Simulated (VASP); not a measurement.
These are PBE GGA with spin-orbit coupling, VASP's PBE PAW potentials (set 64) (plane waves; VASP 6.6.1) values and carry that method's errors.

Input for VASP

### KPOINTS
```
Automatic mesh
0
Gamma
6 6 9
0 0 0
```

INCAR:
```
SYSTEM = RuO2
GGA = PE
LWAVE = .FALSE.
ENCUT = 400   # plane-wave cut-off (eV)
EDIFF = 1E-6   # SCF stop (eV)
ISMEAR = 0   # Gaussian
LORBIT = 11   # lm-projected
PREC = Accurate
LMAXMIX = 4   # l cut-off of mixed one-centre charges
LREAL = .FALSE.   # projection in real space or not
ISIF = 2   # forces and stress, cell fixed
LCHARG = .FALSE.
NELM = 100   # most electronic steps
LNONCOLLINEAR = .TRUE.
ALGO = Normal
MAGMOM = 18*0.0
LSORBIT = .TRUE.
LASPH = .TRUE.   # aspherical one-centre terms
GGA_COMPAT = .FALSE.
SIGMA = 0.1   # width (eV)
```

**POSCAR**
```
RuO2
1
    4.4327440000     0.0000000000     0.0000000000
    0.0000000000     4.4327440000     0.0000000000
    0.0000000000     0.0000000000     3.0768040000
Ru O
2 4
Direct
  0.5000000000   0.5000000000   0.5000000000
  0.0000000000   0.0000000000   0.0000000000
  0.8054400000   0.1945600000   0.5000000000
  0.1945600000   0.8054400000   0.5000000000
  0.3054400000   0.3054400000   0.0000000000
  0.6945600000   0.6945600000   0.0000000000
```

POTCAR, in this order: Ru_pv O (PBE.64 set). Program: vasp_ncl.

At this cut-off the stress carries a Pulay error, which pulls relaxed volumes low.

Q: Predict the energy per atom (σ→0), pressure, band gap (on the k-mesh).

A: 
```json
{
  "energy per atom (σ→0)": "-7.462 eV/atom",
  "band gap (on the k-mesh)": "none (metal, semimetal or under 0.01 eV)",
  "pressure": "9.50 GPa"
}
```

**OSZICAR**
```
...
DAV:   9    -0.447823356741E+02    0.78436E-02   -0.76039E-02  6694   0.179E+00    0.687E-01
DAV:  10    -0.447804062662E+02    0.19294E-02   -0.31265E-03  7858   0.413E-01    0.398E-01
DAV:  11    -0.447788356635E+02    0.15706E-02   -0.81675E-03  6598   0.758E-01    0.138E-01
DAV:  12    -0.447787806395E+02    0.55024E-04   -0.34510E-04  6890   0.170E-01    0.500E-02
DAV:  13    -0.447787863375E+02   -0.56980E-05   -0.21969E-05  8146   0.333E-02    0.295E-02
DAV:  14    -0.447787903171E+02   -0.39796E-05   -0.93373E-06  6764   0.219E-02    0.782E-03
DAV:  15    -0.447787907936E+02   -0.47659E-06   -0.10142E-06  4216   0.730E-03
   1 F= -.44778791E+02 E0= -.44769092E+02  d E =-.193971E-01  mag=     0.0000     0.0000     0.0000
```

The structure is a computed database's rutile RuO2 entry with its cell rescaled, so the pressure isn't that of the entry's own cell; how it stands against other phases isn't given here. The cell was not relaxed at this level. The run is one of a series of settings (GGA_COMPAT = .FALSE., LNONCOLLINEAR = .TRUE., LSORBIT = .TRUE., MAGMOM = 0.0 0.0 0.0 0.0 0.0 0.0 0.0 0.0 0.0 0.0 0.0 0.0 0.0 0.0 0.0 0.0 0.0 0.0, program vasp_ncl against the base run), some of them coarse on purpose.
